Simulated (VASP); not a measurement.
# SnH₂BrCl: constrained RPA: how the levels kept from screening move one pair's Coulomb integrals

SnH₂BrCl, molecule in box, 5 atoms in the cell. PBE, constrained RPA for the effective Coulomb interaction; PAW potentials Cl_GW, Sn_d_GW, Br_GW, H_GW (PBE set).

Room added around the molecule (Å): 8; Target states: HOMO and LUMO; Empty bands asked for: 409; Cutoff of the response function (eV): 80.

## Input

INCAR.step1:
```
  ENCUT = 420
  PREC = Accurate
  ISMEAR = -1
  SIGMA = 0.02
  LASPH = True
  EDIFF = 1E-7
  GGA = PE
  ALGO = Normal
  NELM = 150
  LWAVE = True
  LCHARG = False
```

INCAR.step2, as INCAR.step1 but for:
```
- NELM = 150
+ NELM = 40
+ NELMIN = 12
+ NBANDS = 424
+ LOPTICS = True
```

INCAR.step3:
```
  ENCUT = 420
  PREC = Accurate
  ISMEAR = -1
  SIGMA = 0.02
  LASPH = True
  GGA = PE
  ALGO = CRPA
  NBANDS = 424
  ENCUTGW = 80
  PRECFOCK = Fast
  LOCALIZED_BASIS = BLOCH
  LWAVE = False
  LCHARG = False
  NTARGET_STATES = 15 16
```

INCAR.step4, as INCAR.step3 but for:
```
+ NCRPA_BANDS = 15 16
```

INCAR.step5 to INCAR.step6 change the same tag again: NCRPA_BANDS = 14 15 16 17, 13 14 15 16 17 18.

KPOINTS:
```
k-points
0
Gamma
  1 1 1
```

POSCAR:
```
SnH2BrCl
1.0
   11.2200000000      0.0000000000      0.0000000000
    0.0000000000     11.0400000000      0.0000000000
    0.0000000000      0.0000000000     10.9900000000
Cl Sn Br H
1 1 1 2
Direct
    0.3566443900      0.5460597800      0.4158553200
    0.5418404700      0.5062137700      0.5004868100
    0.6433556100      0.3622101400      0.3640081900
    0.5185071300      0.4366123200      0.6359918100
    0.6198796700      0.6377898600      0.5003776200
```

Commands (each step's output is kept before the next begins):
```
cat potpaw_PBE.64/Cl_GW/POTCAR potpaw_PBE.64/Sn_d_GW/POTCAR potpaw_PBE.64/Br_GW/POTCAR potpaw_PBE.64/H_GW/POTCAR > POTCAR
cp INCAR.step1 INCAR
mpirun -np 4 vasp_std > vasp.out
cp INCAR.step2 INCAR
mpirun -np 4 vasp_std > vasp.out
cp INCAR.step3 INCAR
mpirun -np 4 vasp_std > vasp.out
rm WFULL*.tmp
cp INCAR.step4 INCAR
mpirun -np 4 vasp_std > vasp.out
rm WFULL*.tmp
cp INCAR.step5 INCAR
mpirun -np 4 vasp_std > vasp.out
rm WFULL*.tmp
cp INCAR.step6 INCAR
mpirun -np 4 vasp_std > vasp.out
```

## Result

- Smallest screened Coulomb mean in the table (eV): 6.04
- Largest (eV): 6.08

The same integrals with different levels kept from screening:

| Transitions left out of the screening | Number of target states | Screened Coulomb mean (eV) | Screened exchange between states (eV) | Bare exchange between states (eV) |
|---|---|---|---|---|
| nothing | 2 | 6.04 | 0.16 | 0.28 |
| HOMO and LUMO (bands 15 to 16) | 2 | 6.04 | 0.18 | 0.28 |
| HOMO-1 to LUMO+1 (bands 14 to 17) | 2 | 6.07 | 0.19 | 0.28 |
| HOMO-2 to LUMO+2 (bands 13 to 18) | 2 | 6.08 | 0.19 | 0.28 |

Target levels:

| Band | Energy (eV) | Occupation |
|---|---|---|
| 15 | -6.75 | 1.00 |
| 16 | -2.01 | 0.00 |

Limits: another level lies only 0.09 eV from the targets, so small changes of the settings can swap it in.

VASP 6.6.1 took 217 s on 4 cores (AMD EPYC 9R45 (Zen 5)), a shared host.
